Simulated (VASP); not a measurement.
These are optB88-vdW, VASP's PBE PAW potentials (set 64) (plane waves; VASP) values and carry that method's errors.

VASP ran on this input.

**KPOINTS**
```
k-points along high-symmetry lines
15
Line-mode
Reciprocal
  0.000000   0.000000   0.000000 ! GAMMA
  0.500000   0.000000   0.500000 ! X

  0.500000   0.000000   0.500000 ! X
  0.625000   0.250000   0.625000 ! U

  0.375000   0.375000   0.750000 ! K
  0.000000   0.000000   0.000000 ! GAMMA

  0.000000   0.000000   0.000000 ! GAMMA
  0.500000   0.500000   0.500000 ! L

  0.500000   0.500000   0.500000 ! L
  0.500000   0.250000   0.750000 ! W

  0.500000   0.250000   0.750000 ! W
  0.500000   0.000000   0.500000 ! X
```

File POSCAR:
```
Sn
6.6321490
  0.0000000000   0.4999999945   0.4999999945
  0.4999999945   0.0000000000   0.4999999945
  0.4999999945   0.4999999945   0.0000000000
Sn
2
direct
  0.0000000000   0.0000000000   0.0000000000
  0.2500000000   0.2500000000   0.2500000000
```

### INCAR
```
! general
SYSTEM  =Sn
PREC    =Accurate
ENCUT   =520
LREAL   =F
LASPH   =T
ICHARG  =11

! electronic loop
EDIFF   =1E-7
NELM    =100
ALGO    =Normal
LMAXMIX =4

! smearing
ISMEAR  =0
SIGMA   =0.05

! functional
GGA     =BO
LUSE_VDW=T
AGGAC   =0.0
PARAM1  =0.1833333333
PARAM2  =0.22

! output
LWAVE   =F
LCHARG  =F
LORBIT  =11
```

POTCAR, in this order: Sn_d (PBE.64 set). Program: vasp_std. Read from the step before: CHGCAR.

Output

### OSZICAR
```
       N       E                     dE             d eps       ncg     rms          rms(c)
DAV:   1     0.213260103314E+03    0.21326E+03   -0.15049E+04  3244   0.218E+03
DAV:   2     0.202758938018E+02   -0.19298E+03   -0.19101E+03  3242   0.436E+02
DAV:   3     0.853125598027E+00   -0.19423E+02   -0.19121E+02  3668   0.145E+02
DAV:   4     0.181641678580E+00   -0.67148E+00   -0.66475E+00  3554   0.285E+01
DAV:   5     0.153205779259E+00   -0.28436E-01   -0.28423E-01  4358   0.561E+00
DAV:   6     0.152373797398E+00   -0.83198E-03   -0.83197E-03  3826   0.775E-01
DAV:   7     0.152328498442E+00   -0.45299E-04   -0.45298E-04  4554   0.157E-01
DAV:   8     0.152326963696E+00   -0.15347E-05   -0.15354E-05  3932   0.231E-02
DAV:   9     0.152326936369E+00   -0.27328E-07   -0.26496E-07  2380   0.357E-03
   1 F= 0.15232694E+00 E0= 0.15408596E+00  d E =-.351805E-02
```

OUTCAR:
```
 val. band max:        4.8732352976   @ k =   0.0536   0.0536   0.1071

 cond. band min:       4.9033149343   @ k =   0.2857   0.2857   0.2857



 k-point     1 :       0.0000    0.0000    0.0000
  band No.  band energies     occupation
      1     -16.7427      2.00000
      2     -16.7427      2.00000
      3     -16.7427      2.00000
      4     -16.6892      2.00000
      5     -16.6892      2.00000
      6     -16.4325      2.00000
      7     -16.4325      2.00000
      8     -16.4325      2.00000
      9     -16.4278      2.00000
     10     -16.4278      2.00000
     11      -5.3895      2.00000
     12       3.5748      2.00000
     13       4.9299      0.21085
     14       4.9299      0.21085
     15       4.9299      0.21082
     16       6.9643      0.00000
     17       6.9643      0.00000
     18       6.9643      0.00000

 k-point     2 :       0.0357    0.0000    0.0357
  band No.  band energies     occupation
      1     -16.7435      2.00000
      2     -16.7433      2.00000
      3     -16.7433      2.00000
      4     -16.6883      2.00000
      5     -16.6867      2.00000
      6     -16.4417      2.00000
      7     -16.4316      2.00000
      8     -16.4316      2.00000
      9     -16.4285      2.00000
     10     -16.4205      2.00000
     11      -5.3741      2.00000
     12       3.3949      2.00000
     13       4.8545      1.62190
     14       4.8545      1.62187
     15       5.1036      0.00000
     16       6.9134      0.00000
     17       7.0590      0.00000
     18       7.0590      0.00000

 k-point     3 :       0.0714    0.0000    0.0714
  band No.  band energies     occupation
      1     -16.7453      2.00000
      2     -16.7452      2.00000
      3     -16.7452      2.00000
      4     -16.6858      2.00000
      5     -16.6800      2.00000
      6     -16.4546      2.00000
      7     -16.4309      2.00000
      8     -16.4291      2.00000
      9     -16.4291      2.00000
     10     -16.4133      2.00000
...
```

The band edges printed above don't mark a real gap: the threefold level at Γ is partly filled, so valence and conduction bands touch there and the gap is zero. The density is held fixed in this step, so its total energy and stress have no physical meaning. Unless said otherwise, spin-orbit coupling is left out, though it shifts the bands of the heavy elements here.

The compound is Sn in the diamond structure, grey tin, stable below 13 °C. It was relaxed first, which changed the volume by +7 %.
